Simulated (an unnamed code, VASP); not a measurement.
# La2AgSb4Au (LaAg0.54Au0.46Sb2, tetragonal ZrCuSi2-type): VASP beside the unnamed code, part 2 of 2

Wanted: the spread between two codes on one cell, functional and k mesh. The cell is invented: As first built, before any earlier steps moved the atoms or strained the cell (in the runner's words): 2x2x1 conventional cells of the LaAgSb2 type (32 atoms: 4 Ag, 16 Sb, 8 La, 4 Au); Ag/Au share their sites, the best of 600 random draws by like-pair counts in two shells; start lattice by linear mixing of the end members' cells; atoms moved at random by 0.02 A. It may not be a known or stable phase. Of the first pair: The structure shown is the start of the unnamed-code relaxation below; VASP solves that cell, so the two are compared at the walk's first step.

VASP 6.6.1 and the unnamed code.

So far: The starting structure; the unnamed code: relaxation, PBE with D3(BJ).

### Step 3. VASP: single point, PBE with D3(BJ), start cell, pair 1

Level of this step: PBE with D3(BJ); plane waves and PAW (Ag, Sb, La, Au); invented cell (VASP).

The same cell, functional, mesh and smearing now go to VASP, with its own data sets.

Lines of VASP's logs that name or quote its potential files are left out.

The input, INCAR:

```
SYSTEM = La2AgSb4Au
PREC = Accurate
ENCUT = 400
EDIFF = 1E-06
NELM = 200
ISMEAR = 1
SIGMA = 0.15
LREAL = Auto
ALGO = Normal
GGA = PE
IVDW = 12
NBANDS = 152
LASPH = .TRUE.
LORBIT = 11
LWAVE = .FALSE.
LCHARG = .FALSE.
ISIF = 2
ISYM = 0
GGA_COMPAT = .FALSE.
LMAXMIX = 6
KPAR = 4
```

The input, POSCAR:

```
La2AgSb4Au
1.0
    8.9041400000     -0.0000800000     -0.0001900000
   -0.0000800000      8.9127400000     -0.0141100000
   -0.0002400000     -0.0172000000     10.7954200000
Ag Sb La Au
4 16 8 4
Direct
    0.0006378931      0.9960701913      0.0008480144
    0.2506430128      0.7544737628      0.0004903234
    0.5006188005      0.9960073766      0.0008567320
    0.7506351511      0.7544894519      0.0004806174
    0.0006199756      0.2533944608      0.8336568205
    0.2506274494      0.9985628335      0.1750499138
    0.0006087282      0.0007080208      0.5006021170
    0.2506407457      0.2510378219      0.5008596021
    0.0006354879      0.7519475286      0.8263235798
    0.2506452070      0.4971315359      0.1676787145
    0.0006244373      0.4994769907      0.5004944448
    0.2506452234      0.7497955360      0.5007333886
    0.5006458073      0.2533765977      0.8337026504
    0.7506308187      0.9985448986      0.1750586905
    0.5006120982      0.0007349835      0.5006202155
    0.7506553457      0.2510423091      0.5008591450
    0.5006388555      0.7519631105      0.8262582948
    0.7506148836      0.4971359870      0.1676597303
    0.5006053451      0.4994814776      0.5004939871
    0.7506485922      0.7497775654      0.5007236388
    0.0006155859      0.2498436458      0.2553143287
    0.2506338131      0.0030068912      0.7429993504
    0.0006313693      0.7474966657      0.2583361553
    0.2506383661      0.5006711488      0.7460304547
    0.5006301859      0.2498257110      0.2553231056
    0.7506371821      0.0030113604      0.7429896300
    0.5006347391      0.7475124085      0.2583542392
    0.7506417351      0.5006756180      0.7460207342
    0.2506428513      0.2387274557      0.9997495296
    0.0006335622      0.5117649172      0.0016044881
    0.7506349901      0.2387095386      0.9997675692
    0.5006144698      0.5118366700      0.0015763289
```

The input, KPOINTS:

```
Points of the shifted mesh
18
Reciprocal
 0.0000000000  0.0000000000  0.2500000000 1
 0.0000000000  0.0000000000  0.7500000000 1
 0.0000000000  0.3333333333  0.2500000000 1
 0.0000000000  0.3333333333  0.7500000000 1
 0.0000000000  0.6666666667  0.2500000000 1
 0.0000000000  0.6666666667  0.7500000000 1
 0.3333333333  0.0000000000  0.2500000000 1
 0.3333333333  0.0000000000  0.7500000000 1
 0.3333333333  0.3333333333  0.2500000000 1
 0.3333333333  0.3333333333  0.7500000000 1
 0.3333333333  0.6666666667  0.2500000000 1
 0.3333333333  0.6666666667  0.7500000000 1
 0.6666666667  0.0000000000  0.2500000000 1
 0.6666666667  0.0000000000  0.7500000000 1
 0.6666666667  0.3333333333  0.2500000000 1
 0.6666666667  0.3333333333  0.7500000000 1
 0.6666666667  0.6666666667  0.2500000000 1
 0.6666666667  0.6666666667  0.7500000000 1
```

The projector-augmented-wave data sets are Ag, Sb, La and Au (PBE family, release 64).

On the command line:

```
mpirun -np 4 vasp_std
```

Numbers of over 12 decimals in the logs are rounded to 6 here.

The program printed:

```text
[banner, memory and clock lines left out]
running    4 mpi-ranks, on    1 nodes
[...]
LDA part: xc-table for (Slater+PW92), standard interpolation
 POSCAR, INCAR and KPOINTS ok, starting setup
[...]
entering main loop
       N       E                     dE             d eps       ncg     rms          rms(c)
DAV:   1     0.259554994623E+04    0.25955E+04   -0.75132E+04  5472   0.163E+03
DAV:   2     0.634739316355E+03   -0.19608E+04   -0.18351E+04  6224   0.395E+02
DAV:   3     0.544809594701E+02   -0.58026E+03   -0.55047E+03  7024   0.219E+02
DAV:   4    -0.104136117130E+03   -0.15862E+03   -0.14899E+03  9360   0.106E+02
[...]
DAV:  17    -0.153714418646E+03   -0.30817E-05   -0.38657E-05  6608   0.187E-02    0.607E-03
DAV:  18    -0.153714419253E+03   -0.60747E-06   -0.12586E-05  4464   0.124E-02    0.254E-03
DAV:  19    -0.153714420014E+03   -0.76042E-06   -0.49898E-06  4464   0.826E-03
   1 F= -.16998564E+03 E0= -.16998565E+03  d E =0.391195E-04
```

From OUTCAR (step 3):

```text
 Edisp (eV)  -16.27122

  Total     -17.64372   -17.59012   -17.22687     0.00805    -0.01611     0.02366
  in kB     -32.99584   -32.89559   -32.21628     0.01505    -0.03012     0.04424
  external pressure =      -32.70 kB  Pullay stress =        0.00 kB

 POSITION                                       TOTAL-FORCE (eV/Angst)
 -----------------------------------------------------------------------------------
      0.00560      8.87770     -0.00490        -0.001626     -0.003502     -0.002494
      2.23170      6.72440     -0.00540        -0.001440      0.002053      0.001662
      4.45750      8.87710     -0.00490        -0.001165     -0.002977     -0.002700
      6.68370      6.72450     -0.00560        -0.001923      0.001835      0.001754
      0.00530      2.24410      8.99610        -0.002756     -0.001351      0.028705
      2.23150      8.89690      1.87560         0.000057     -0.000904     -0.017524
      0.00530     -0.00230      5.40420         0.006674      0.011936     -0.000335
      2.23160      2.22880      5.40340         0.003734      0.009371      0.000715
      0.00540      6.68770      8.90990         0.001201      0.007461      0.016934
      2.23170      4.42790      1.80310        -0.003635     -0.004161     -0.031770
      0.00540      4.44310      5.39600         0.003811     -0.007510      0.002823
      2.23160      6.67410      5.39500         0.005974     -0.007703      0.005356
      4.45760      2.24390      8.99650        -0.004146     -0.000649      0.027246
      6.68360      8.89670      1.87560         0.000808     -0.000650     -0.018221
[...]
-----------------------------------------------------------------------------------
    total drift:                                0.066573      0.024357      0.022742

  FREE ENERGIE OF THE ION-ELECTRON SYSTEM (eV)
  ---------------------------------------------------
  free  energy   TOTEN  =      -169.9856404829 eV

  energy  without entropy=     -169.9856796024  energy(sigma->0) =     -169.98565352

[... 3 further parts left out ...]
[key lines of the parts left out:]
E-fermi :   8.0737
```

The run ends at a pressure of -3.27 GPa, with forces up to 0.032 eV/Å.

### Step 4. Comparison

Known differences besides the potentials themselves: the data sets hold 480 valence electrons in the unnamed code (on its default PAW (the set named soft_2) files) and 256 in VASP; the cutoff is 420 eV in the unnamed code and 400 eV in VASP (PREC = Accurate, projectors in real space). Total energies have different zeros and are not compared.

The largest component of a force difference here is 11 meV/Å.

### Step 5. The unnamed code: relaxation, PBE with D3(BJ)

This run makes the geometry at which the two programs are then compared. The cell compared in this pair holds 816.43 Å³, against 856.73 Å³ for the pair before.

The structure compared here is the end of the unnamed-code relaxation.

This is the run of step 2 again, met here at its other cell.

### Step 6. VASP: single point, PBE with D3(BJ), relaxed cell, pair 2

The same cell, functional, mesh and smearing now go to VASP, with its own data sets.

INCAR, as its differences from that of step 3:

```diff
@@ -2,3 +2,3 @@
 PREC = Accurate
-ENCUT = 400
+ENCUT = 500
 EDIFF = 1E-06
```

The input, POSCAR:

```
La2AgSb4Au
1.0
    8.7892830000      0.0000470000     -0.0000070000
    0.0000470000      8.7983530000     -0.0114250000
   -0.0000200000     -0.0141040000     10.5576010000
Ag Sb La Au
4 16 8 4
Direct
    0.0006300000      0.9961800000      0.0008000000
    0.2506300000      0.7543400000      0.0005500000
    0.5006300000      0.9961700000      0.0007900000
    0.7506300000      0.7543400000      0.0005500000
    0.0006400000      0.2525000000      0.8298600000
    0.2506300000      0.9987700000      0.1773900000
    0.0006300000      0.0008000000      0.5004800000
    0.2506400000      0.2509700000      0.5007000000
    0.0006400000      0.7517500000      0.8239600000
    0.2506300000      0.4980100000      0.1714800000
    0.0006300000      0.4995400000      0.5006400000
    0.2506300000      0.7497200000      0.5008700000
    0.5006300000      0.2525000000      0.8298700000
    0.7506300000      0.9987700000      0.1773900000
    0.5006300000      0.0008000000      0.5004800000
    0.7506300000      0.2509700000      0.5007000000
    0.5006300000      0.7517500000      0.8239500000
    0.7506300000      0.4980100000      0.1714800000
    0.5006300000      0.4995400000      0.5006400000
    0.7506300000      0.7497200000      0.5008700000
    0.0006300000      0.2500500000      0.2553500000
    0.2506300000      0.0026000000      0.7433800000
    0.0006300000      0.7479100000      0.2579600000
    0.2506300000      0.5004700000      0.7459900000
    0.5006400000      0.2500500000      0.2553500000
    0.7506300000      0.0026000000      0.7433900000
    0.5006300000      0.7479200000      0.2579600000
    0.7506300000      0.5004700000      0.7459900000
    0.2506300000      0.2409300000      0.0001100000
    0.0006300000      0.5095900000      0.0012400000
    0.7506300000      0.2409200000      0.0001100000
    0.5006300000      0.5095900000      0.0012400000
```

KPOINTS is that of step 3.

On the command line:

```
mpirun -np 4 vasp_std
```

The program printed:

```text
[... set-up lines as in an earlier step ...]
 entering main loop
       N       E                     dE             d eps       ncg     rms          rms(c)
DAV:   1     0.283091586846E+04    0.28309E+04   -0.86430E+04  5472   0.197E+03
DAV:   2     0.742812569611E+03   -0.20881E+04   -0.19527E+04  6176   0.458E+02
DAV:   3     0.976745474352E+02   -0.64514E+03   -0.60905E+03  6648   0.247E+02
DAV:   4    -0.941091971009E+02   -0.19178E+03   -0.17888E+03  9336   0.119E+02
[...]
DAV:  17    -0.153352767446E+03   -0.34045E-05   -0.36001E-05  6256   0.179E-02    0.490E-03
DAV:  18    -0.153352768243E+03   -0.79732E-06   -0.13313E-05  4768   0.139E-02    0.241E-03
DAV:  19    -0.153352768698E+03   -0.45473E-06   -0.54262E-06  4560   0.935E-03
   1 F= -.17043553E+03 E0= -.17043512E+03  d E =-.121738E-02
```

Parts of OUTCAR (step 6):

```text
 Edisp (eV)  -17.08276

  Total      -0.58394    -0.66361    -0.86848    -0.00068     0.09334     0.00265
  in kB      -1.14593    -1.30227    -1.70432    -0.00134     0.18318     0.00520
  external pressure =       -1.38 kB  Pullay stress =        0.00 kB

 POSITION                                       TOTAL-FORCE (eV/Angst)
 -----------------------------------------------------------------------------------
      0.00558      8.76473     -0.00294         0.001987      0.006229      0.003368
      2.20289      6.63695     -0.00281         0.003762     -0.005267     -0.000963
      4.40023      8.76467     -0.00304         0.001846      0.006196      0.003638
      6.59753      6.63698     -0.00282         0.003580     -0.005328     -0.001114
      0.00562      2.20988      8.75845        -0.002508     -0.003234     -0.007486
      2.20290      8.78504      1.86140        -0.000218      0.012900      0.004976
      0.00553     -0.00002      5.28386        -0.000963     -0.001984      0.006719
      2.20295      2.20107      5.28332        -0.002115     -0.001595      0.007048
      0.00564      6.60254      8.69045        -0.002839     -0.011965     -0.005193
      2.20288      4.37926      1.80473         0.000229      0.003545      0.003457
      0.00555      4.38807      5.27985        -0.001863      0.002785     -0.002435
      2.20288      6.58925      5.27942        -0.001088      0.000452     -0.001970
      4.40017      2.20990      8.75855        -0.002353     -0.002857     -0.007946
      6.59754      8.78506      1.86140        -0.000256      0.012604      0.005012
[...]
-----------------------------------------------------------------------------------
    total drift:                               -0.023249      0.007356      0.036697

  FREE ENERGIE OF THE ION-ELECTRON SYSTEM (eV)
  ---------------------------------------------------
  free  energy   TOTEN  =      -170.4355291818 eV

  energy  without entropy=     -170.4343118025  energy(sigma->0) =     -170.43512339

[... 1 part as in an earlier step ...]

[... 2 further parts left out ...]
[key lines of the parts left out:]
E-fermi :   8.6415
```

The run ends at a pressure of -0.14 GPa, with forces up to 0.014 eV/Å.

### Step 7. Comparison

What differs besides the data sets and the points named for the pairs above, as far as they apply: the data sets hold 480 valence electrons in the unnamed code (on its default PAW (the set named soft_2) files) and 256 in VASP; the cutoff is 420 eV in the unnamed code and 500 eV in VASP (PREC = Accurate, projectors in real space); the unnamed code's pressure holds a Pulay correction, VASP's none. Total energies have different zeros and are not compared.

Compared:

```
      quantity  unnamed  VASP  difference
pressure (GPa)   -0.01  -0.14       +0.13
```

The largest component of a force difference here is 9 meV/Å.

### Step 8. Results

```json
{"r.m.s. force difference (single point, PBE with D3(BJ), start cell, pair 1)": "4.3 meV/Å", "difference in pressure (single point, PBE with D3(BJ), relaxed cell, pair 2)": "0.13 GPa"}
```

In words: The r.m.s. force difference is 4.3 meV/Å (single point, PBE with D3(BJ), start cell, pair 1), within the 12 meV/Å picked in this series as the mark of a large difference. The data sets hold unlike numbers of valence electrons (480 in the unnamed code and 256 in VASP), so part of the differences may come from the potentials. How closely two codes agree says nothing of how well the functional describes the real material.

[Lines on the potential files, build, host, timing and source positions are cut from VASP's logs without a mark.]

[Logs are printed without paths, hosts, clocks, repeated set-up lines and the standing remarks that a program may print on its own settings, such as how far it seeks lower states.]

[Hosts, paths, dates, database ids (printed as entryN), source tags and the programs' standing remarks are cut or masked in the printed files.]

[VASP runs that did not converge can be left out without a line of their own.]
